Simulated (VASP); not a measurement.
OSZICAR of a VASP run on Yb (fcc):

OSZICAR:
```
       N       E                     dE             d eps       ncg     rms          rms(c)
DAV:   1    -0.290464533010E+02   -0.29046E+02   -0.45154E+03   912   0.915E+02
DAV:   2    -0.332658521138E+02   -0.42194E+01   -0.41746E+01  1112   0.514E+01
DAV:   3    -0.333022594802E+02   -0.36407E-01   -0.36235E-01  1296   0.499E+00
DAV:   4    -0.333023581164E+02   -0.98636E-04   -0.98617E-04  1152   0.202E-01
DAV:   5    -0.333023583842E+02   -0.26778E-06   -0.26775E-06  1296   0.842E-03    0.968E+00
DAV:   6    -0.330836438151E+02    0.21871E+00   -0.38077E-01   896   0.603E+00    0.548E+00
DAV:   7    -0.332494034598E+02   -0.16576E+00   -0.83427E-02   896   0.377E+00    0.213E-01
DAV:   8    -0.330978621953E+02    0.15154E+00   -0.57090E-02   912   0.287E+00    0.643E-02
DAV:   9    -0.332126648615E+02   -0.11480E+00   -0.40085E-02   896   0.170E+00    0.106E-01
DAV:  10    -0.332108684043E+02    0.17965E-02   -0.33000E-04  1240   0.206E-01    0.523E-02
DAV:  11    -0.331921012929E+02    0.18767E-01   -0.42584E-03   896   0.684E-01    0.191E-01
DAV:  12    -0.331918618834E+02    0.23941E-03   -0.78657E-05  1288   0.944E-02    0.212E-01
DAV:  13    -0.331917713411E+02    0.90542E-04   -0.15211E-04   936   0.979E-02    0.164E-01
DAV:  14    -0.331918611849E+02   -0.89844E-04   -0.13745E-04   952   0.115E-01    0.778E-02
DAV:  15    -0.331918768008E+02   -0.15616E-04   -0.93397E-06   992   0.327E-02    0.116E-01
DAV:  16    -0.331918718458E+02    0.49550E-05   -0.24419E-07   640   0.526E-03    0.117E-01
DAV:  17    -0.331918693038E+02    0.25420E-05   -0.67646E-07   728   0.112E-02    0.104E-01
DAV:  18    -0.331918448321E+02    0.24472E-04   -0.49913E-05   896   0.707E-02    0.333E-02
DAV:  19    -0.331918416929E+02    0.31392E-05   -0.17371E-06  1040   0.142E-02    0.211E-02
DAV:  20    -0.331918473478E+02   -0.56549E-05   -0.30265E-06   944   0.143E-02    0.118E-02
DAV:  21    -0.331918418803E+02    0.54675E-05   -0.27261E-06   896   0.144E-02    0.520E-03
DAV:  22    -0.331918444665E+02   -0.25862E-05   -0.14760E-06   896   0.937E-03    0.164E-03
DAV:  23    -0.331918436608E+02    0.80574E-06   -0.30292E-08   448   0.177E-03
   1 F= -.33191844E+02 E0= -.33191752E+02  d E =-.331918E+02
```

Question: Which electronic solver shows in the log?

Answer: It is blocked Davidson (ALGO = Normal, or the opening steps of other solvers). The INCAR had ALGO = Normal.

Question: Can the final energy be trusted as converged?

Answer: The calculation finished and met its thresholds. It stopped with EDIFF = 1E-6, NELM = 100, NSW = 60 and EDIFFG = -0.01 after 1 ionic step (r2SCAN+rVV10, plane waves, VASP's PBE PAW potentials (set 64)). The 4f electrons are frozen in the core of the potential as the full, non-magnetic shell of divalent Yb, so the occupied 4f bands are missing.

The compound is Yb in the fcc structure. It was relaxed first, which changed the volume by -7 %. The start is the result of an earlier pass.
